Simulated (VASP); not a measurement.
## Au (Gold): which input changes matter

Aim: change the input of a sound run on Au (Gold) piece by piece and see what each change does. All runs use PBEsol. The start is a cell from a database of measured crystal structures.

Method: PBEsol; plane waves and PAW (Au), in VASP 6.6.1.

The database entry behind the starting cell differs from later determinations by our own check (about 0.15 % short), so it need not match the best structure at ambient conditions.

### 1. The starting structure

Symmetry: Fm-3m, No. 225, cubic system. The conventional cell has a = 4.072 Å, b = 4.072 Å, c = 4.072 Å, α = 90.00°, β = 90.00°, γ = 90.00°. Nearest to Au lie 12 Au at 2.88 Å.

As a file:

```cif
data_structure
_symmetry_space_group_name_H-M 'P 1'
_symmetry_Int_Tables_number 1
_cell_length_a 2.8793
_cell_length_b 2.8793
_cell_length_c 2.8793
_cell_angle_alpha 60.000
_cell_angle_beta 60.000
_cell_angle_gamma 60.000
_cell_volume 16.88
loop_
_atom_site_label
_atom_site_type_symbol
_atom_site_fract_x
_atom_site_fract_y
_atom_site_fract_z
_atom_site_occupancy
Au1 Au 0.00000 0.00000 0.00000 1
```

### 2. Reference run

A single point gives energy, forces and stress at these settings. PBEsol restores the gradient expansion of exchange and is tuned for the cells of solids.

Input file INCAR:

```
SYSTEM = Au
PREC = Accurate
ENCUT = 400
EDIFF = 1E-06
NELM = 100
ISMEAR = -1
SIGMA = 0.05
LREAL = .FALSE.
ALGO = Normal
GGA = PS
NBANDS = 11
LASPH = .TRUE.
LORBIT = 11
LWAVE = .FALSE.
LCHARG = .FALSE.
KPAR = 2
ISIF = 2
```

Input file POSCAR:

```
Au
1.0
    0.0000000000      2.0360000000      2.0360000000
    2.0360000000      0.0000000000      2.0360000000
    2.0360000000      2.0360000000      0.0000000000
Au
1
Direct
    0.0000000000      0.0000000000      0.0000000000
```

Input file KPOINTS:

```
Automatic mesh
0
Gamma
8 8 8
0 0 0
```

Potentials, in the order of the species: Au (PBE family, release 64).

Started as:

```sh
$ mpirun -np 2 vasp_std
```

Log:

```text
[banner, memory and clock lines left out]
running    2 mpi-ranks, on    1 nodes
 distrk:  each k-point on    1 cores,    2 groups
 distr:  one band on    1 cores,    1 groups

 POSCAR found type information on POSCAR Au
 POSCAR found :  1 types and       1 ions
|                                                                             |
|               ----> ADVICE to this user running VASP <----                  |
|                                                                             |
|     You enforced a specific xc type in the INCAR file but a different       |
|     [... a line on the potential file left out ...]
|     I HOPE YOU KNOW WHAT YOU ARE DOING!                                     |
|                                                                             |

 LDA part: xc-table for (Slater+PW92), standard interpolation
 POSCAR, INCAR and KPOINTS ok, starting setup
 FFT: planning ... GRIDC
 FFT: planning ... GRID_SOFT
 FFT: planning ... GRID
 WAVECAR not read
 entering main loop
       N       E                     dE             d eps       ncg     rms          rms(c)
DAV:   1     0.402488862981E+02    0.40249E+02   -0.47637E+03   686   0.704E+02
DAV:   2    -0.371069557997E+01   -0.43960E+02   -0.41945E+02   707   0.173E+02
DAV:   3    -0.421641122595E+01   -0.50572E+00   -0.50540E+00   728   0.181E+01
DAV:   4    -0.421792055483E+01   -0.15093E-02   -0.15093E-02   710   0.117E+00
DAV:   5    -0.421793115618E+01   -0.10601E-04   -0.10600E-04   725   0.944E-02    0.100E+01
DAV:   6    -0.391145221675E+01    0.30648E+00   -0.87507E-01   671   0.790E+00    0.618E+00
DAV:   7    -0.388824033999E+01    0.23212E-01   -0.79208E-02   713   0.234E+00    0.290E+00
DAV:   8    -0.388523548453E+01    0.30049E-02   -0.17429E-03   683   0.408E-01    0.279E-01
DAV:   9    -0.388522798105E+01    0.75035E-05   -0.79898E-06   719   0.253E-02    0.972E-03
DAV:  10    -0.388523095242E+01   -0.29714E-05   -0.10841E-06   670   0.871E-03    0.782E-04
DAV:  11    -0.388523101475E+01   -0.62326E-07   -0.37790E-08   367   0.168E-03
   1 F= -.38852310E+01 E0= -.38827609E+01  d E =-.494021E-02
```

Run time: 5.6 s. Hardware: 2 MPI ranks of AMD EPYC 7R43, shared host; peak memory 0.18 GiB.

Lines that name or quote the potential files are left out of all logs, and their timing lines are given in words.

Parts of OUTCAR (step 2):

```text
ion  position               nearest neighbor table
   1  0.000  0.000  0.000-

  LATTYP: Found a face centered cubic cell.
 ALAT       =     4.0720000000

 Subroutine GETGRP returns: Found 48 space group operations
 (whereof 48 operations were pure point group operations)

The static configuration has the point symmetry O_h .

 Found     29 irreducible k-points:

   k-points           NKPTS =     29   k-points in BZ     NKDIM =     29   number of bands    NBANDS=     11

   dimension x,y,z NGX =    20 NGY =   20 NGZ =   20
   dimension x,y,z NGXF=    40 NGYF=   40 NGZF=   40

   ENCUT  =  400.0 eV  29.40 Ry    5.42 a.u.   4.70  4.70  4.70*2*pi/ulx,y,z

   NELECT =      11.0000    total number of electrons

 k-points in reciprocal lattice and weights: Automatic mesh
   0.00000000  0.00000000  0.00000000       0.002
   0.12500000  0.00000000  0.00000000       0.016
   0.25000000  0.00000000  0.00000000       0.016
   0.37500000  0.00000000  0.00000000       0.016
   0.50000000  0.00000000  0.00000000       0.008
   0.12500000  0.12500000  0.00000000       0.012
   0.25000000  0.12500000  0.00000000       0.047
   0.37500000  0.12500000  0.00000000       0.047
   0.50000000  0.12500000  0.00000000       0.047
[...]
-0.37500000  0.50000000  0.12500000       0.023
  -0.25000000  0.50000000  0.25000000       0.012

 average (electrostatic) potential at core
       1 -63.9380

 E-fermi :   9.3991

 k-point     1 :       0.0000    0.0000    0.0000
  band No.  band energies     occupation
    ...
      2       4.7162      2.00000
      3       4.7162      2.00000
      4       4.7162      2.00000
      5       6.2735      2.00000
      6       6.2735      2.00000
      7      23.9249      0.00000
      8      27.9760      0.00000
      9      27.9760      0.00000
     10      27.9760      0.00000
     11      32.8718      0.00000

 k-point     2 :       0.1250    0.0000    0.0000
  band No.  band energies     occupation
    ...
      2       4.5582      2.00000
      3       4.8838      2.00000
      4       4.8838      2.00000
      5       6.2127      2.00000
      6       6.2127      2.00000
      7      24.4051      0.00000
      8      25.4052      0.00000
      9      28.6068      0.00000
     10      28.6068      0.00000
     11      32.9451      0.00000

 k-point     3 :       0.2500    0.0000    0.0000
  band No.  band energies     occupation
    ...
      2       4.5617      2.00000
      3       5.0021      2.00000
      4       5.0021      2.00000
      5       6.4377      2.00000
      6       6.4377      2.00000
      7      20.6381      0.00000
      8      25.0173      0.00000
      9      29.4715      0.00000
     10      29.4715      0.00000
     11      31.2314      0.00000

  Total        0.2311971      0.2311971      0.2311971      0.0000000      0.0000000     -0.0000000
  in kB       21.9446971     21.9446971     21.9446971      0.0000000      0.0000000     -0.0000000
  external PRESSURE =      21.9446971 kB  Pullay stress =       0.0000000 kB

  energy-cutoff  :      400.00
  volume of cell :       16.88
      direct lattice vectors                 reciprocal lattice vectors
     0.000000000  2.036000000  2.036000000    -0.245579568  0.245579568  0.245579568
     2.036000000  0.000000000  2.036000000     0.245579568 -0.245579568  0.245579568
     2.036000000  2.036000000  0.000000000     0.245579568  0.245579568 -0.245579568

 POSITION                                       TOTAL-FORCE (eV/Angst)
 -----------------------------------------------------------------------------------
      0.00000      0.00000      0.00000         0.000000      0.000000      0.000000
 -----------------------------------------------------------------------------------
    total drift:                               -0.000000     -0.000000     -0.000000

  FREE ENERGIE OF THE ION-ELECTRON SYSTEM (eV)
  ---------------------------------------------------
  free  energy   TOTEN  =        -3.8852310147 eV

  energy  without entropy=       -3.8802908093  energy(sigma->0) =       -3.88276091

 total charge
# of ion       s       p       d       tot
------------------------------------------
    1        0.543   0.361   8.753   9.658

[... 3 further parts left out ...]
```

This run has no spin polarisation. Its electron count is odd, so without a moment it is a metal by construction. The k-mesh is coarse for a metal. The PAW data sets were made with PBE, which is usual practice but a small mismatch for other functionals. At this level the cell is under a pressure of 2.2 GPa, so at these settings it is away from equilibrium.

Numbers from this step:

| Quantity | Value |
| --- | --- |
| SCF cycles | 11 |
| electrons | 11 |
| bands | 11 |
| irreducible k-points | 29 |
| symmetry operations | 48 |
| free energy (TOTEN) | -3.885 eV |
| energy at zero smearing | -3.883 eV |
| Fermi energy | 9.399 eV |
| pressure | 2.194 GPa |
| metallic | yes |

The pressure is 2.19 GPa and the largest force 0.000 eV/Å, so the cell is not at a minimum at these settings.

### 3. Self-consistent run (PBEsol), changed input

A single point gives energy, forces and stress at these settings. Some settings are moved from the usual, to see what they do.

INCAR, as its differences from that of step 2:

```diff
@@ -3,3 +3,3 @@
 ENCUT = 400
-EDIFF = 1E-06
+EDIFF = 1E-05
 NELM = 100
@@ -8,3 +8,3 @@
 LREAL = .FALSE.
-ALGO = Normal
+ALGO = VeryFast
 GGA = PS
```

POSCAR is that of step 2.

KPOINTS is that of step 2.

Started as:

```sh
$ mpirun -np 2 vasp_std
```

Log:

```text
[banner, memory and clock lines left out]
running    2 mpi-ranks, on    1 nodes
 distrk:  each k-point on    1 cores,    2 groups
 distr:  one band on    1 cores,    1 groups

 POSCAR found type information on POSCAR Au
 POSCAR found :  1 types and       1 ions
 [... a notice as in an earlier step ...]

 LDA part: xc-table for (Slater+PW92), standard interpolation
 POSCAR, INCAR and KPOINTS ok, starting setup
 FFT: planning ... GRIDC
 FFT: planning ... GRID_SOFT
 FFT: planning ... GRID
 WAVECAR not read
 entering main loop
       N       E                     dE             d eps       ncg     rms          rms(c)
RMM:   1     0.825769904772E+02    0.82577E+02   -0.28678E+03   319   0.578E+02
RMM:   2     0.134708820235E+02   -0.69106E+02   -0.60861E+02   319   0.158E+02
RMM:   3    -0.260028280520E+01   -0.16071E+02   -0.84485E+01   319   0.531E+01
RMM:   4    -0.413187284700E+01   -0.15316E+01   -0.71255E+00   319   0.198E+01
RMM:   5    -0.420500064126E+01   -0.73128E-01   -0.68097E-01   319   0.622E+00
RMM:   6    -0.421558078546E+01   -0.10580E-01   -0.10419E-01   319   0.243E+00
RMM:   7    -0.421748185433E+01   -0.19011E-02   -0.18865E-02   319   0.102E+00
RMM:   8    -0.421784361929E+01   -0.36176E-03   -0.35892E-03   318   0.443E-01
RMM:   9    -0.421791165495E+01   -0.68036E-04   -0.67571E-04   743   0.196E-01
RMM:  10    -0.421792832576E+01   -0.16671E-04   -0.16601E-04   689   0.918E-02
RMM:  11    -0.421793060115E+01   -0.22754E-05   -0.22440E-05   589   0.356E-02
RMM:  12    -0.421793111316E+01   -0.51201E-06   -0.50892E-06   514   0.166E-02    0.100E+01
RMM:  13    -0.391175020859E+01    0.30618E+00   -0.41265E-01  1273   0.563E+00    0.618E+00
RMM:  14    -0.388825748062E+01    0.23493E-01   -0.32015E-02  1131   0.154E+00    0.289E+00
RMM:  15    -0.388523268756E+01    0.30248E-02   -0.89588E-04   818   0.276E-01    0.246E-01
RMM:  16    -0.388522722492E+01    0.54626E-05   -0.20424E-05   529   0.533E-02
   1 F= -.38852272E+01 E0= -.38827566E+01  d E =-.494128E-02
```

Elapsed: 7.6 s, on 2 MPI ranks; peak memory 0.18 GiB.

Parts of OUTCAR (step 3):

```text
The static configuration has the point symmetry O_h .

 Found     29 irreducible k-points:

   NELECT =      11.0000    total number of electrons

 E-fermi :   9.3994

 k-point     1 :       0.0000    0.0000    0.0000
  band No.  band energies     occupation
    ...
      2       4.7168      2.00000
      3       4.7168      2.00000
      4       4.7168      2.00000
      5       6.2742      2.00000
      6       6.2742      2.00000
      7      23.9254      0.00000
      8      27.9762      0.00000
      9      27.9762      0.00000
     10      27.9762      0.00000
     11      32.8728      0.00000

 k-point     2 :       0.1250    0.0000    0.0000
  band No.  band energies     occupation
    ...
      2       4.5588      2.00000
      3       4.8844      2.00000
      4       4.8844      2.00000
      5       6.2134      2.00000
      6       6.2134      2.00000
      7      24.4056      0.00000
      8      25.4055      0.00000
      9      28.6069      0.00000
     10      28.6069      0.00000
     11      32.9452      0.00000

  Total        0.2202929      0.2202929      0.2202929      0.0000000      0.0000000     -0.0000000
  in kB       20.9096946     20.9096946     20.9096946      0.0000000      0.0000000     -0.0000000
  external PRESSURE =      20.9096946 kB  Pullay stress =       0.0000000 kB

 POSITION                                       TOTAL-FORCE (eV/Angst)
 -----------------------------------------------------------------------------------
      0.00000      0.00000      0.00000         0.000000      0.000000     -0.000000
 -----------------------------------------------------------------------------------
    total drift:                               -0.000000     -0.000000      0.000000

  FREE ENERGIE OF THE ION-ELECTRON SYSTEM (eV)
  ---------------------------------------------------
  free  energy   TOTEN  =        -3.8852272249 eV

  energy  without entropy=       -3.8802859432  energy(sigma->0) =       -3.88275658

[... 9 parts as in an earlier step ...]

[... 5 further parts left out ...]
```

ALGO acts on the way to self-consistency or on speed; a fully converged result doesn't depend on them, though slow mixing can meet EDIFF with the stress still off. At this level the cell is under a pressure of 2.1 GPa, so at these settings it is away from equilibrium.

Numbers from this step:

- SCF cycles: 16
- pressure: 2.091 GPa

Against the reference run the energy at zero smearing moves by +0.00 meV an atom and the pressure by -0.10 GPa.

### 4. Self-consistent run (PBEsol), changed input, try 2

This run is made with a changed input; what comes of it follows.

INCAR, as its differences from that of step 3:

```diff
@@ -3,4 +3,4 @@
 ENCUT = 400
-EDIFF = 1E-05
-NELM = 100
+EDIFF = 1E-06
+NELM = 63
 ISMEAR = -1
@@ -8,3 +8,3 @@
 LREAL = .FALSE.
-ALGO = VeryFast
+ALGO = Normal
 GGA = PS
```

POSCAR is that of step 3.

Input file KPOINTS:

```
Automatic mesh
0
Gamma
1 1 1
0 0 0
```

Started as:

```sh
$ mpirun -np 2 vasp_std
```

Log:

```text
[... set-up lines as in an earlier step ...]
 entering main loop
       N       E                     dE             d eps       ncg     rms          rms(c)
DAV:   1     0.424767529472E+02    0.42477E+02   -0.49629E+03    22   0.659E+02
DAV:   2    -0.146336202690E+02   -0.57110E+02   -0.56823E+02    25   0.181E+02
DAV:   3    -0.153620840646E+02   -0.72846E+00   -0.72163E+00    25   0.200E+01
DAV:   4    -0.153638457670E+02   -0.17617E-02   -0.17617E-02    22   0.108E+00
DAV:   5    -0.153638564087E+02   -0.10642E-04   -0.10642E-04    25   0.799E-02    0.681E+00
DAV:   6    -0.149026526171E+02    0.46120E+00   -0.90053E-01    25   0.797E+00    0.281E+00
DAV:   7    -0.148142663699E+02    0.88386E-01   -0.36783E-01    25   0.505E+00    0.158E+00
DAV:   8    -0.148101251537E+02    0.41412E-02   -0.18950E-03    22   0.438E-01    0.698E-02
DAV:   9    -0.148101199923E+02    0.51614E-05   -0.43315E-05    22   0.557E-02    0.385E-02
DAV:  10    -0.148101226549E+02   -0.26626E-05   -0.16365E-06    17   0.119E-02    0.814E-03
DAV:  11    -0.148101228370E+02   -0.18207E-06   -0.33560E-08    11   0.181E-03
   1 F= -.14810123E+02 E0= -.14753889E+02  d E =-.112467E+00
```

The job ended after 3.6 s (2 MPI ranks; peak memory 0.18 GiB; 4.8 s of CPU time).

Parts of OUTCAR (step 4):

```text
The static configuration has the point symmetry O_h .

 Found      1 irreducible k-points:

   k-points           NKPTS =      1   k-points in BZ     NKDIM =      1   number of bands    NBANDS=     11

   NELECT =      11.0000    total number of electrons

 E-fermi :   5.8503

 k-point     1 :       0.0000    0.0000    0.0000
  band No.  band energies     occupation
    ...
      2       4.4351      2.00000
      3       4.4351      2.00000
      4       4.4351      2.00000
      5       5.7953      1.50000
      6       5.7953      1.50000
      7      24.3133      0.00000
      8      28.0134      0.00000
      9      28.0134      0.00000
     10      28.0134      0.00000
     11      32.9322      0.00000

  Total       -9.8452873     -9.8452873     -9.8452873      0.0000000      0.0000000     -0.0000000
  in kB     -934.4921546   -934.4921546   -934.4921546      0.0000000      0.0000000     -0.0000000
  external PRESSURE =    -934.4921546 kB  Pullay stress =       0.0000000 kB

 POSITION                                       TOTAL-FORCE (eV/Angst)
 -----------------------------------------------------------------------------------
      0.00000      0.00000      0.00000        -0.000000     -0.000000     -0.000000
 -----------------------------------------------------------------------------------
    total drift:                               -0.000000     -0.000000     -0.000000

  FREE ENERGIE OF THE ION-ELECTRON SYSTEM (eV)
  ---------------------------------------------------
  free  energy   TOTEN  =       -14.8101228370 eV

  energy  without entropy=      -14.6976558080  energy(sigma->0) =      -14.75388932

 total charge
# of ion       s       p       d       tot
------------------------------------------
    1        1.194   0.000   8.487   9.681

[... 6 parts as in an earlier step ...]

[... 2 further parts left out ...]
```

Convergence was reached, but on settings outside the sound range, so the numbers are no properties of the crystal.

Against the sound run on this cell (reference run) the energy at zero smearing moves by -10871.1 meV an atom and the pressure by -95.64 GPa.

The fault in the input: one k point for a small cell (k-mesh = [1, 1, 1]). A small cell needs a mesh; Γ alone serves large cells only.

[end of part 1 of 3]

[Lines on the potential files, build, host, timing and source positions are cut from VASP's logs without a mark.]

[Logs are printed without paths, hosts, clocks, repeated set-up lines and the standing remarks that a program may print on its own settings, such as how far it seeks lower states.]

[Hosts, paths, dates, database ids (printed as entryN), source tags and the programs' standing remarks are cut or masked in the printed files.]

[A measured line is paired with the nearest computed mode of its activity, which favours agreement.]

[In band tables of VASP the shares of atoms and orbitals are scaled to a sum of 1 inside the atoms' spheres.]
